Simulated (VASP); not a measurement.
A 71-atom supercell of AlN (wurtzite) holds N vacancy in charge state +1. It is relaxed twice, with the total moment held at 0 and at 2 μB. All values below come from PBE GGA, VASP's PBE PAW potentials (set 64) (plane waves; VASP). Run with PREC = Normal, LREAL = Auto, ISYM = 0, NELECT = 282.0, EDIFF = 1E-5, 400 eV cut-off, 1×1×1 Γ-centred mesh, Gaussian smearing of 0.050 eV, potentials Al N.

The cell is charged, with a uniform compensating background. The supercell is sampled at Γ alone, which is coarse: total energies, pressure and levels can be off, energies of defects by several tenths of an eV.

### Question
Which spin state lies lower, and by how much?

### Answer
The state with 0 μB lies lower, by 3.20 eV.

The cell is a supercell with a defect, built from AlN (wurtzite).
